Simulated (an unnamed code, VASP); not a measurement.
# Cross-check of AlN between VASP and the unnamed code, part 2 of 2

Wanted: the spread between two codes on one cell, functional and k mesh. The cell is taken from a series of runs on this material, whose earlier steps may have relaxed, scaled, displaced or heated it; both programs get it as it stands.

VASP 6.6.1 and the unnamed code.

So far: The structure; VASP: single point, PBE, pair 1; the unnamed code: single point, PBE, pair 1; Differences; the unnamed code: single point, PBE, pair 2; VASP: single point, PBE, pair 2.

**6. VASP: single point, PBE, pair 2 (continued)**

Level of this step: PBE; plane waves and PAW (Al, N) (VASP).

Numbers of over 12 decimals in the logs are rounded to 6 here.

Parts of OUTCAR (step 6):

```text
  Total        0.5212777      0.5212777      0.3390981      0.0000000     -0.0000000     -0.0000000
  in kB        3.2604757      3.2604757      2.1209829      0.0000000     -0.0000000     -0.0000000
  external PRESSURE =       2.8806448 kB  Pullay stress =       0.0000000 kB

 POSITION                                       TOTAL-FORCE (eV/Angst)
 -----------------------------------------------------------------------------------
     -0.00000      1.80089     13.40927        -0.000000      0.000000     -0.068826
     -0.00000      1.80089     16.99073         0.000000     -0.000000      0.068826
      1.55961      0.90044     13.39926         0.000000     -0.000000     -0.031813
      0.00000      0.00000     17.00074         0.000000      0.000000      0.031813
 -----------------------------------------------------------------------------------
    total drift:                                0.000000     -0.000000      0.000000

  FREE ENERGIE OF THE ION-ELECTRON SYSTEM (eV)
  ---------------------------------------------------
  free  energy   TOTEN  =       -27.7192391299 eV

  energy  without entropy=      -27.7192391299  energy(sigma->0) =      -27.71923913

[... 1 part as in an earlier step ...]

[... 2 further parts left out ...]
[key lines of the parts left out:]
E-fermi :  -2.2511
```

**7. Comparison**

Both answers:

| quantity | unnamed code | VASP | difference |
| --- | --- | --- | --- |
| gap on the k mesh (eV) | 2.535 | 2.537 | -0.002 |

A gap on the mesh is an upper bound, since the band edges may lie between its points. Where the cell holds vacuum, a pressure given here is an average over it and none of the material.

**8. VASP: single point, PBE, pair 3**

With cell and atoms fixed, the geometry can't cause a difference; cores, projectors, grids and the points listed under the comparison can.

INCAR

```
SYSTEM = AlN
PREC = Accurate
ENCUT = 520
EDIFF = 1E-06
NELM = 120
ISMEAR = 0
SIGMA = 0.01
LREAL = .FALSE.
ALGO = Normal
GGA = PE
NBANDS = 14
LORBIT = 11
LWAVE = .FALSE.
LCHARG = .FALSE.
ISIF = 2
LDIPOL = .TRUE.
IDIPOL = 3
DIPOL = 0.5 0.5 0.5
LVHAR = .TRUE.
LASPH = .TRUE.
GGA_COMPAT = .FALSE.
EFERMI = MIDGAP
NELMDL = -8
```

POSCAR

```
AlN
1.0
    3.1188356373      0.0000000000      0.0000000000
   -1.5594178186      2.7009908921      0.0000000000
    0.0000000000      0.0000000000     30.7000000000
Al N
2 2
Direct
    0.3333333334      0.6666666667      0.4390414855
    0.0000000000      0.0000000001      0.5609585145
    0.6666666667      0.3333333334      0.4386825391
    0.6666666667      0.3333333334      0.5613174609
```

KPOINTS

```
Automatic mesh
0
Gamma
12 12 1
0 0 0
```

PAW data sets: Al and N (PBE family, release 64).

On the command line:

```console
$ mpirun -np 1 vasp_std
```

Log:

```text
[... set-up lines as in an earlier step ...]
 entering main loop
       N       E                     dE             d eps       ncg     rms          rms(c)
DAV:   1     0.124216312889E+03    0.12422E+03   -0.52141E+03   548   0.794E+02
DAV:   2    -0.103762703243E+02   -0.13459E+03   -0.12406E+03   948   0.168E+02
DAV:   3    -0.344632722246E+02   -0.24087E+02   -0.23819E+02   714   0.879E+01
DAV:   4    -0.352427650406E+02   -0.77949E+00   -0.77857E+00   688   0.216E+01
[...]
DAV:  24    -0.277165816415E+02   -0.16910E-05   -0.85830E-08   542   0.152E-03    0.217E-04
DAV:  25    -0.277165840406E+02   -0.23991E-05   -0.29520E-08   482   0.943E-04    0.125E-04
DAV:  26    -0.277165844358E+02   -0.39520E-06   -0.59508E-09   518   0.365E-04
   1 F= -.27716584E+02 E0= -.27716584E+02  d E =0.000000E+00
```

Parts of OUTCAR (step 8):

```text
  Total        0.5017336      0.5017336      0.3271332      0.0000000      0.0000000      0.0000000
  in kB        3.1083488      3.1083488      2.0266615      0.0000000      0.0000000      0.0000000
  external PRESSURE =       2.7477864 kB  Pullay stress =       0.0000000 kB

 POSITION                                       TOTAL-FORCE (eV/Angst)
 -----------------------------------------------------------------------------------
      0.00000      1.80066     13.47857        -0.000000     -0.000000     -0.065358
     -0.00000      0.00000     17.22143         0.000000      0.000000      0.065358
      1.55942      0.90033     13.46755         0.000000     -0.000000     -0.027641
      1.55942      0.90033     17.23245         0.000000      0.000000      0.027641
 -----------------------------------------------------------------------------------
    total drift:                               -0.000000     -0.000000      0.000000

  FREE ENERGIE OF THE ION-ELECTRON SYSTEM (eV)
  ---------------------------------------------------
  free  energy   TOTEN  =       -27.7165844358 eV

  energy  without entropy=      -27.7165844358  energy(sigma->0) =      -27.71658444

[... 1 part as in an earlier step ...]

[... 2 further parts left out ...]
[key lines of the parts left out:]
E-fermi :  -2.1575
```

**9. The unnamed code: single point, PBE, pair 3**

The same cell, functional and mesh now go to the unnamed code, which takes its cutoff from its data sets.

The cell is taken from a series of runs on this material, whose earlier steps may have relaxed, scaled, displaced or heated it; both programs get it as it stands.

input.yaml

```yaml
crystal:
  lattice:
    - [3.1188356373, 0.0, 0.0]
    - [-1.5594178186, 2.7009908921, 0.0]
    - [0.0, 0.0, 30.7]
  atoms:
    - { symbol: Al, position: [0.3333333333, 0.6666666667, 0.4390414855] }
    - { symbol: "N", position: [0.6666666667, 0.3333333333, 0.4386825391] }
    - { symbol: Al, position: [0.0, 0.0, 0.5609585145] }
    - { symbol: "N", position: [0.6666666667, 0.3333333333, 0.5613174609] }
  periodic: [true, true, false]
kpoints:
  mp_grid: { grid: [12, 12, 1] }
hamiltonian:
  xc: pbe
  pseudopotentials: { kind: paw, paw: { folder: soft_1 } }
scf:
  occupations: { method: fixed }
  n_extra_bands: 5
output:
  eigenvalues: true
  band_densities: [{ e_range: [-0.08, 0] }, { e_range: [2.25, 2.38] }]
  volumetric_format: npy
```

On the command line:

```console
$ dft run input.yaml --threads 4 --pin off --max-ram 17510MiB --backend cpu --events-out ev --progress --plain --runs-dir out
```

Log:

```text
[...]
Crystal: 4 atoms, lattice volume = 258.615 Å³
Basis set: ecut = 420 eV, 5011 PW (Γ)
Bands: 13, of which v1, the nominal top of the filled ones, is band 8 counted from 1 (7 counted from 0)
Symmetry: 12 space group operations
[...]
k-points: 19 of 144
[...]
k-point 18: bands = [... 4 lower, -8.9862, -8.9862, -5.6088, -5.1639, 0.3332, 0.3332, 2.2963, 2.2963, ... 1 higher]
  ° read free of the cell's end (the report's vacuum.weakly_bound_levels)
--- Band densities, each state counted as filled ---
  window                                       electrons  max residual (eV)  cut levels
  e_range: [-0.08, 0]                           0.194444             5.3e-5           0
  e_range: [2.25, 2.38]                         0.013889             3.1e-4           0
[key lines of the parts left out:]
SCF converged after 10 iterations
Free energy (F): -1846.459493 eV
Fermi energy:    -5.163933 eV
```

Run time: 1.8 s. Hardware: 4 threads of Arm Neoverse V1, shared host; peak memory 0.48 GiB.

**10. Side by side**

Compared:

| quantity | unnamed code | VASP | difference |
| --- | --- | --- | --- |
| gap on the k mesh (eV) | 2.296 | 2.297 | -0.002 |

A gap on the mesh is an upper bound, since the band edges may lie between its points. Where the cell holds vacuum, a pressure given here is an average over it and none of the material.

**11. Summary of results**

```json
{"difference in gap on the k mesh (single point, PBE, pair 1)": "-0.0032 eV", "difference in gap on the k mesh (single point, PBE, pair 2)": "-0.0022 eV", "difference in gap on the k mesh (single point, PBE, pair 3)": "-0.0015 eV"}
```

In words: The difference in gap on the k mesh is -0.0032 eV (single point, PBE, pair 1), within the 0.08 eV picked in this series as the mark of a large difference. 3 further pairs of this series are not shown here. How closely two codes agree says nothing of how well the functional describes the real material.

[Lines on the potential files, build, host, timing and source positions are cut from VASP's logs without a mark.]

[Logs are printed without paths, hosts, clocks, repeated set-up lines and the standing remarks that a program may print on its own settings, such as how far it seeks lower states.]

[Hosts, paths, dates, database ids (printed as entryN), source tags and the programs' standing remarks are cut or masked in the printed files.]

[VASP runs that did not converge can be left out without a line of their own.]
